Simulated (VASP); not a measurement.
OSZICAR of a VASP run on Rh (fcc):

**OSZICAR**
```
       N       E                     dE             d eps       ncg     rms          rms(c)
DAV:   1     0.953871654084E+02    0.95387E+02   -0.82397E+03 11404   0.121E+03
DAV:   2    -0.652020959459E+01   -0.10191E+03   -0.97607E+02 11651   0.345E+02
DAV:   3    -0.773175553173E+01   -0.12115E+01   -0.12073E+01 13088   0.431E+01
DAV:   4    -0.773894093803E+01   -0.71854E-02   -0.71848E-02 12313   0.340E+00
DAV:   5    -0.773905070623E+01   -0.10977E-03   -0.10977E-03 12911   0.392E-01    0.104E+01
DAV:   6    -0.736586967705E+01    0.37318E+00   -0.32425E+00 11768   0.267E+01    0.339E+00
DAV:   7    -0.724234487806E+01    0.12352E+00   -0.49164E-01 11618   0.106E+01    0.178E+00
DAV:   8    -0.723906446837E+01    0.32804E-02   -0.47555E-03 13031   0.952E-01    0.328E-01
DAV:   9    -0.723905593940E+01    0.85290E-05   -0.40870E-05 12713   0.787E-02    0.950E-02
DAV:  10    -0.723906053050E+01   -0.45911E-05   -0.17804E-06  9981   0.191E-02    0.285E-03
DAV:  11    -0.723906052572E+01    0.47785E-08   -0.19446E-07  6379   0.625E-03
   1 F= -.72390605E+01 E0= -.72389912E+01  d E =-.208047E-03
```

Question: Which electronic solver shows in the log?

Answer: It is blocked Davidson (ALGO = Normal, or the opening steps of other solvers). The INCAR had ALGO = Normal.

Question: Can the final energy be trusted as converged?

Answer: The calculation finished and met its thresholds. It stopped with EDIFF = 1E-6, NELM = 100 (PBE GGA, plane waves, VASP's PBE PAW potentials (set 64)).

The crystal is fcc Rh with its lattice strained to a face-centred orthorhombic one (Fmmm), with one atom in the primitive cell. The cell was not relaxed at this level. The run is one of a series of settings (AMIX = 0.6, BMIX = 0.0001, IMIX = 4 against the base run), some of them coarse on purpose.
